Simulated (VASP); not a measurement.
These are PBE GGA, VASP's PBE PAW potentials (set 64) (plane waves; VASP 6.6.1) values and carry that method's errors.

A VASP calculation is set up with these files.

### INCAR
```
SYSTEM=Mg2Ge
PREC=Accurate; ENCUT=500; LREAL=F
LASPH=T
EDIFF=1E-6; NELM=100; ALGO=Normal
LMAXMIX=4
ISMEAR=1; SIGMA=0.1
GGA=PE
IBRION=2; NSW=40; ISIF=3
EDIFFG=-0.02; PSTRESS=200
LWAVE=F; LCHARG=F
```

**POSCAR**
```
Mg2Ge
1
    0.0000000000     2.9593258960     2.9593258960
    2.9593258960     0.0000000000     2.9593258960
    2.9593258960     2.9593258960     0.0000000000
Mg Ge
2 1
Direct
  0.2500000000   0.2500000000   0.2500000000
  0.7500000000   0.7500000000   0.7500000000
  0.0000000000   0.0000000000   0.0000000000
```

KPOINTS:
```
Automatic mesh
0
Gamma
9 9 9
0 0 0
```

POTCAR, in this order: Mg Ge_d (PBE.64 set). Program: vasp_std.

Problem. Predict the energy per atom (σ→0) and band gap (on the k-mesh).

Solution. 
- energy per atom (σ→0) = -2.547 eV/atom
- band gap (on the k-mesh) = none (metal, semimetal or under 0.01 eV)

OSZICAR:
```
...
DAV:   6    -0.774181440037E+01    0.39143E+00   -0.47238E-01  1100   0.432E+00    0.206E+00
DAV:   7    -0.763963827259E+01    0.10218E+00   -0.29245E-01  1150   0.389E+00    0.513E-01
DAV:   8    -0.763968746366E+01   -0.49191E-04   -0.15756E-02  1100   0.214E+00    0.141E-01
DAV:   9    -0.763970436740E+01   -0.16904E-04   -0.81842E-04  1140   0.522E-01    0.367E-02
DAV:  10    -0.763969335429E+01    0.11013E-04   -0.88223E-05  1055   0.130E-01    0.844E-03
DAV:  11    -0.763969545589E+01   -0.21016E-05   -0.12270E-05  1060   0.579E-02    0.454E-03
DAV:  12    -0.763969535128E+01    0.10461E-06   -0.31535E-06  1115   0.152E-02
   1 F= -.11693451E+01 E0= -.11692796E+01  d E =-.116935E+01
```

The compound is Mg2Ge in the antifluorite structure. It was relaxed first under an external pressure of 20 GPa. With PSTRESS set, F and E0 in the last line of OSZICAR include the pressure–volume term; the energy per atom above leaves it out.
